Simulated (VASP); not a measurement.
```
CELL_PARAMETERS angstrom
     10.93707     0.00000     0.00000
      0.00000    10.93707     0.00000
      0.00000     0.00000    10.93707
ATOMIC_POSITIONS crystal
  Si 0.49980 0.99987 0.00014
  Si 0.62493 0.12485 0.12504
  Si 0.74985 0.24994 0.00005
  Si 0.87566 0.37525 0.12471
  Si 0.74975 0.99978 0.25033
  Si 0.87541 0.12490 0.37521
  Si 0.99995 0.99974 0.99991
  Si 0.12517 0.12521 0.12520
  Si 0.25027 0.25011 0.00030
  Si 0.37556 0.37530 0.12594
  Si 0.49997 0.49989 0.00010
  Si 0.62493 0.62463 0.12566
  Si 0.74970 0.74967 0.00007
  Si 0.87489 0.87504 0.12523
  Si 0.25043 0.00046 0.25046
  Si 0.37569 0.12640 0.37560
  Si 0.50169 0.25049 0.25038
  Si 0.62666 0.37567 0.37430
  Si 0.75057 0.49839 0.24944
  Si 0.87446 0.62469 0.37524
  Si 0.49997 0.99998 0.49998
  Si 0.62450 0.12611 0.62454
  Si 0.74994 0.25010 0.49844
  Si 0.87460 0.37510 0.62468
  Si 0.74951 0.00021 0.74951
  Si 0.87495 0.12515 0.87493
  Si 0.99979 0.49962 0.00027
  Si 0.12471 0.62512 0.12493
  Si 0.25011 0.74985 0.00005
  Si 0.37512 0.87575 0.12493
  Si 0.00027 0.25017 0.25023
  Si 0.12589 0.37544 0.37548
  Si 0.25026 0.50114 0.25013
  Si 0.37423 0.62686 0.37413
  Si 0.49896 0.74997 0.24979
  Si 0.62476 0.87444 0.37543
  Si 0.99972 0.99967 0.49979
  Si 0.12475 0.12474 0.62498
  Si 0.25024 0.25036 0.50152
  Si 0.37353 0.37524 0.62773
  Si 0.62633 0.62639 0.62733
  Si 0.74955 0.74927 0.50107
  Si 0.87514 0.87541 0.62512
  Si 0.25023 0.99985 0.74976
  Si 0.37515 0.12474 0.87563
  Si 0.49844 0.24991 0.75025
  Si 0.62473 0.37503 0.87478
  Si 0.75012 0.50048 0.75023
  Si 0.87563 0.62526 0.87561
  Si 0.99985 0.74978 0.25033
  Si 0.12482 0.87574 0.37522
  Si 0.99998 0.49996 0.49995
  Si 0.12553 0.62476 0.62482
  Si 0.24989 0.74989 0.49882
  Si 0.37520 0.87460 0.62474
  Si 0.99996 0.25003 0.74984
  Si 0.12418 0.37519 0.87620
  Si 0.24889 0.49853 0.75106
  Si 0.37498 0.62480 0.87484
  Si 0.50066 0.74989 0.75021
  Si 0.62511 0.87578 0.87558
  Si 0.00004 0.74974 0.74961
  Si 0.12516 0.87506 0.87491
  Zn 0.49914 0.49869 0.49998
```

The numbers are results of HSE06 screened hybrid, VASP's PBE PAW potentials (set 64) (plane waves; VASP 6.6.1), not measurements. Run with PREC = Normal, LREAL = Auto, ISYM = 0, EDIFF = 1E-5, 400 eV cut-off, 1×1×1 Γ-centred mesh, Gaussian smearing of 0.050 eV, potentials Si Zn.

The supercell is sampled at Γ alone, which is coarse: total energies, pressure and levels can be off, energies of defects by several tenths of an eV.

### Question
Estimate the energy per atom (σ→0), largest force.

### Answer

```
Property                       Result
---------------------  --------------
energy per atom (σ→0)  -6.090 eV/atom
largest force              0.673 eV/Å
```

Total energies compare only between runs with the same potentials, cut-off and functional.

The cell is a supercell with a defect, built from Si (diamond): Zn_Si. The cell's shape comes from a PBE relaxation. The run is not spin-polarised, so no state with unpaired spins was tried.
